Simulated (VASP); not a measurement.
Here is a VASP 6.6.1 calculation.

INCAR

```
SYSTEM = CaBeBC
PREC = Accurate ; ENCUT = 600
EDIFF = 1E-6 ; ISMEAR = -1
SIGMA = 0.05 ; LREAL = .FALSE.
LASPH = .TRUE. ; NELM = 100
ALGO = Fast ; ISIF = 3
LWAVE = .FALSE. ; LCHARG = .FALSE.
GGA = CX ; LUSE_VDW = .TRUE.
AGGAC = 0.0 ; IBRION = 2
NSW = 60 ; EDIFFG = -0.005
```

KPOINTS

```
Automatic mesh
0
G
  7 7 4
  0 0 0
```

The input POSCAR:

```
CaBeBC
1.0
    3.3087300000      0.0000000000      0.0000000000
   -1.6543600000      2.8654400000      0.0000000000
    0.0000000000      0.0000000000      5.1304400000
Ca Be B C
1 1 1 1
Direct
    0.3333300000      0.6666700000      0.5285500000
    0.0000000000      0.0000000000      0.9787300000
    0.6666700000      0.3333300000      0.1480200000
    0.6666700000      0.3333300000      0.8683300000
```

Potentials or basis: VASP PAW PBE potentials, release 64 (Ca_sv, Be, B, C).

Run with:

```sh
$ cat potpaw_PBE.64/Ca_sv/POTCAR potpaw_PBE.64/Be/POTCAR potpaw_PBE.64/B/POTCAR potpaw_PBE.64/C/POTCAR > POTCAR
$ mpirun -np 1 vasp_std > vasp.out
```

(1) Predict the relaxed volume.

(2) What does it give for the band gap on the k mesh?

Results:

(1) 12.04 Å³/atom.

(2) none (metal or under the smearing width).

Caveat: the PAW data sets were made with another functional, which shifts forces and pressure a little.

Cost: the vdW-DF-cx cell relaxation behind this (4 atoms in its input) took 11 min (wall time) on one MPI rank of Intel Xeon Platinum 8488C (Sapphire Rapids). The host was shared with other jobs, which can slow a run.
